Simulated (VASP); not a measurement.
A 63-atom supercell of GaAs (zinc blende) holds As vacancy in charge state +0. It is relaxed twice, with the total moment held at 1 and at 3 μB. These are PBE GGA, VASP's PBE PAW potentials (set 64) (plane waves; VASP 6.6.1) values and carry that method's errors. Run with PREC = Normal, LREAL = Auto, ISYM = 0, EDIFF = 1E-5, 400 eV cut-off, 1×1×1 Γ-centred mesh, Gaussian smearing of 0.050 eV, potentials Ga As.

The supercell is sampled at Γ alone, which is coarse: total energies, pressure and levels can be off, energies of defects by several tenths of an eV.

Problem. Which spin state lies lower, and by how much?

Solution. The state with 1 μB lies lower, by 0.96 eV.

The cell is a supercell with a defect, built from GaAs (zinc blende).
